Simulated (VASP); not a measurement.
The cell holds one Na (bcc) (111) slab, with vacuum along c, ions free to move until forces fall under 0.03 eV/Å, no reconstruction beyond this cell, dipole correction on.

Consider the following.

```yaml
crystal:
  lattice:
    - [5.92404, 0.00000, 0.00000]
    - [-2.96202, 5.13037, 0.00000]
    - [0.00000, 0.00000, 24.42367]
  atoms:
    - { symbol: Na, position: [0.66667, 0.33333, 0.33361] }
    - { symbol: Na, position: [0.33333, 0.66667, 0.38324] }
    - { symbol: Na, position: [0.00000, 0.00000, 0.42063] }
    - { symbol: Na, position: [0.66667, 0.33333, 0.47385] }
    - { symbol: Na, position: [0.33333, 0.66667, 0.52615] }
    - { symbol: Na, position: [0.00000, 0.00000, 0.57937] }
    - { symbol: Na, position: [0.66667, 0.33333, 0.61676] }
    - { symbol: Na, position: [0.33333, 0.66667, 0.66639] }
```

Calculation: PBE GGA, VASP's PBE PAW potentials (set 64) (plane waves; VASP 6.6.1). Settings: 400 eV cut-off, 6×6×1 Γ-centred mesh, first-order Methfessel-Paxton smearing of 0.10 eV, potentials Na_pv.

Slab and bulk use different k-meshes, so the surface energy is good to a few per cent at best.

Predict its surface energy, work function, band gap (on the k-mesh).

```json
{
  "surface_energy": "0.25 J/m²",
  "work_function": "2.50 eV",
  "band gap (on the k-mesh)": "none (metal, semimetal or under 0.01 eV)"
}
```

The cell is a thin slab with vacuum, built from Na (bcc): (111) face.
